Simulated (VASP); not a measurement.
Consider the following.

```xyz
3
Lattice="0.0000 3.3729 3.3729 3.3729 0.0000 3.3729 3.3729 3.3729 0.0000" Properties=species:S:1:pos:R:3 pbc="T T T"
Mg     1.6865     1.6865     1.6865
Mg     5.0594     5.0594     5.0594
Sn     0.0000     0.0000     0.0000
```

These are r2SCAN meta-GGA, VASP's PBE PAW potentials (set 64) (plane waves; VASP 6.6.1) values and carry that method's errors. Numerical set-up: 400 eV cut-off, 5×5×5 Γ-centred mesh, Gaussian smearing of 0.050 eV, potentials Mg Sn_d.

### Question
What does the run give for the energy per atom (σ→0)?

### Answer

energy per atom (σ→0): -11.256 eV/atom

Total energies compare only between runs with the same potentials, cut-off and functional.

The compound is Mg2Sn in the antifluorite structure. It was relaxed first. The start is the result of an earlier pass.
